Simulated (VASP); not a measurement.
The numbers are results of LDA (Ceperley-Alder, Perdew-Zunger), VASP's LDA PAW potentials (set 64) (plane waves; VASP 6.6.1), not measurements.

VASP ran on this input.

**POSCAR**
```
Rh
1.0
  0.0000000000   1.9127842730   1.9127842730
  1.9127842730   0.0000000000   1.9127842730
  1.9127842730   1.9127842730   0.0000000000
Rh
1
Direct
  0.0000000000   0.0000000000   0.0000000000
```

File KPOINTS:
```
Automatic mesh
0
gamma
  15 15 15
0 0 0
```

### INCAR
```
# general
SYSTEM  = Rh
PREC    = Accurate
ENCUT   = 400   # plane-wave cut-off (eV)
LREAL   = F   # projection in real space or not
LASPH   = T   # aspherical one-centre terms

# electronic loop
EDIFF   = 1E-8   # SCF stop (eV)
NELM    = 100
ALGO    = Normal   # blocked Davidson
LMAXMIX = 4   # l cut-off of mixed one-centre charges

# smearing
ISMEAR  = 1   # Methfessel-Paxton
SIGMA   = 0.1

# ions
IBRION  = 1
NSW     = 30
ISIF    = 2
EDIFFG  = -0.001

# output
LWAVE   = F
LCHARG  = F
```

POTCAR, in this order: Rh_pv (LDA.64 set). Program: vasp_std.

Output

### OSZICAR
```
       N       E                     dE             d eps       ncg     rms          rms(c)
DAV:   1     0.930936118949E+02    0.93094E+02   -0.82198E+03  2659   0.121E+03
DAV:   2    -0.802783229960E+01   -0.10112E+03   -0.97103E+02  2712   0.342E+02
DAV:   3    -0.922414165395E+01   -0.11963E+01   -0.11863E+01  3057   0.426E+01
DAV:   4    -0.923142750590E+01   -0.72859E-02   -0.72851E-02  2921   0.342E+00
DAV:   5    -0.923153950816E+01   -0.11200E-03   -0.11200E-03  2998   0.395E-01    0.101E+01
DAV:   6    -0.867177482984E+01    0.55976E+00   -0.13527E+00  2721   0.170E+01    0.324E+00
DAV:   7    -0.865246965598E+01    0.19305E-01   -0.15838E-02  3015   0.150E+00    0.163E+00
DAV:   8    -0.864709667174E+01    0.53730E-02   -0.38259E-03  2781   0.101E+00    0.131E-01
DAV:   9    -0.864701951926E+01    0.77152E-04   -0.75357E-05  3081   0.134E-01    0.406E-02
DAV:  10    -0.864702482733E+01   -0.53081E-05   -0.28007E-06  2901   0.242E-02    0.244E-03
DAV:  11    -0.864702484688E+01   -0.19555E-07   -0.11145E-07  3051   0.440E-03    0.737E-04
DAV:  12    -0.864702485080E+01   -0.39199E-08   -0.62323E-09  1698   0.131E-03
   1 F= -.86470249E+01 E0= -.86469535E+01  d E =-.864702E+01
```

**OUTCAR**
```
------------------------ aborting loop because EDIFF is reached ----------------------------------------
  FORCE on cell =-STRESS in cart. coord.  units (eV):
  Direction    XX          YY          ZZ          XY          YZ          ZX
  --------------------------------------------------------------------------------------
  Total       -1.4131106     -1.4131106     -1.4131106      0.0000000      0.0000000      0.0000000
  in kB     -161.7553934   -161.7553934   -161.7553934      0.0000000      0.0000000      0.0000000
  external PRESSURE =    -161.7553934 kB  Pullay stress =       0.0000000 kB
  volume of cell :       14.00
      direct lattice vectors                 reciprocal lattice vectors
     0.000000000  1.912784273  1.912784273    -0.261399054  0.261399054  0.261399054
     1.912784273  0.000000000  1.912784273     0.261399054 -0.261399054  0.261399054
     1.912784273  1.912784273  0.000000000     0.261399054  0.261399054 -0.261399054
 POSITION                                       TOTAL-FORCE (eV/Angst)
 -----------------------------------------------------------------------------------
      0.00000      0.00000      0.00000         0.000000     -0.000000      0.000000
 -----------------------------------------------------------------------------------
    total drift:                                0.000000     -0.000000      0.000000
  FREE ENERGIE OF THE ION-ELECTRON SYSTEM (eV)
  ---------------------------------------------------
  free  energy   TOTEN  =        -8.6470248508 eV

  energy  without entropy=       -8.6468108914  energy(sigma->0) =       -8.64695353

 reached required accuracy - stopping structural energy minimisation
```
(Selected blocks of OUTCAR.)

The compound is Rh in the fcc structure. This cell is one point of a volume scan, at 1.06 of the reference volume. The start is the result of an earlier pass.
